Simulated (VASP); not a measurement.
An input for Quantum ESPRESSO's pw.x (written as the equivalent of a VASP run, and not itself run):

```
&CONTROL
  calculation = 'scf'
  pseudo_dir = './pseudo'
  outdir = './out'
  tprnfor = .true.
  tstress = .true.
/
&SYSTEM
  ibrav = 0
  nat = 2
  ntyp = 2
  ecutwfc = 96
  occupations = 'smearing'
  smearing = 'methfessel-paxton'
  degauss = 0.00735
  input_dft = 'pbe'
  nspin = 2
  starting_magnetization(2) = 0.4
/
&ELECTRONS
  conv_thr = 7.3e-08
  electron_maxstep = 100
/
ATOMIC_SPECIES
  Sb 121.760 Sb.upf
  Mn 54.938 Mn.upf
CELL_PARAMETERS angstrom
     0.0000000    3.1003300    3.1003300
     3.1003300    0.0000000    3.1003300
     3.1003300    3.1003300    0.0000000
ATOMIC_POSITIONS crystal
  Sb   0.2500000  0.2500000  0.2500000
  Mn   0.0000000  0.0000000  0.0000000
K_POINTS automatic
  9 9 9 0 0 0
HUBBARD {ortho-atomic}
U Mn-3d 6
```

Write the VASP files for the same calculation (PBE+U).

This is not unique; one that fits is 
KPOINTS:
```
Automatic
0
G
9 9 9
0 0 0
```

### INCAR
```
# general
SYSTEM    = MnSb
PREC      = Accurate
ENCUT     = 400
LREAL     = .False.
LASPH     = .True.

# electronic loop
EDIFF     = 1E-6
NELM      = 100
ALGO      = Normal
LMAXMIX   = 4

# smearing
ISMEAR    = 1
SIGMA     = 0.1

# functional
GGA       = PE

# spin
ISPIN     = 2
MAGMOM    = 0.0 4.0

# DFT+U
LDAU      = .True.
LDAUTYPE  = 2
LDAUL     = -1 2
LDAUU     = 0 6.0
LDAUJ     = 0 0
LDAUPRINT = 1

# ions
ISIF      = 2

# output
LWAVE     = .False.
LCHARG    = .False.
LORBIT    = 10
```

File POSCAR:
```
MnSb
1.0
  0.0000000000   3.1003300000   3.1003300000
  3.1003300000   0.0000000000   3.1003300000
  3.1003300000   3.1003300000   0.0000000000
Sb Mn
1 1
Cartesian
  1.5501650000   1.5501650000   1.5501650000
  0.0000000000   0.0000000000   0.0000000000
```

POTCAR, in this order: Sb Mn_pv (PBE.64 set). Program: vasp_std.

The two are equivalent in intent, not identical: the potentials are each code's own (VASP's PAW set, PseudoDojo norm-conserving files in pw.x), so ENCUT and ecutwfc are chosen apart and not converted; conv_thr bounds pw.x's estimated SCF error, while EDIFF bounds the energy change between steps; starting_magnetization is a fraction of the valence charge and MAGMOM a moment in μB, so they match only roughly; the +U projectors differ (PAW spheres against orthogonalised atomic orbitals), so the same U acts differently.

The structure was generated: MnSb was put into the zincblende type (F-43m), which need not be its known phase. The cell was not relaxed at this level. The run is one of a series of settings (LDAU = .TRUE., LDAUJ = 0 0, LDAUL = -1 2, LDAUTYPE = 2, LDAUU = 0 6.0 against the base run), some of them coarse on purpose.
